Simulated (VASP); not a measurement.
Given:

```yaml
crystal:
  lattice:
    - [0.00000, 3.70738, 3.70738]
    - [3.70738, 0.00000, 3.70738]
    - [3.70738, 3.70738, 0.00000]
  atoms:
    - { symbol: K, position: [0.25000, 0.25000, 0.25000] }
    - { symbol: K, position: [0.75000, 0.75000, 0.75000] }
    - { symbol: S, position: [0.00000, 0.00000, 0.00000] }
```

Level of theory: r2SCAN meta-GGA, VASP's PBE PAW potentials (set 64) (plane waves; VASP). Run with 400 eV cut-off, 6×6×6 Γ-centred mesh, tetrahedra with Blöchl corrections, potentials K_sv S.

Give the energies of bands 10 to 15 at the high-symmetry points, in eV from the valence-band maximum.

| band | Γ | X | U | L | W |
|---|---|---|---|---|---|
| 10 | -0.19 | -0.71 | -0.52 | -0.60 | -0.36 |
| 11 | -0.19 | 0.00 | -0.20 | -0.06 | -0.36 |
| 12 | -0.19 | 0.00 | -0.01 | -0.06 | -0.02 |
| 13 | 2.75 | 3.71 | 3.94 | 4.95 | 3.93 |
| 14 | 5.95 | 5.89 | 6.03 | 5.59 | 6.34 |
| 15 | 5.95 | 7.16 | 6.87 | 6.25 | 6.34 |

The gap is indirect, 2.75 eV, from the valence maximum at X to the conduction minimum at Γ.

The compound is K2S in the antifluorite structure. It was relaxed first.
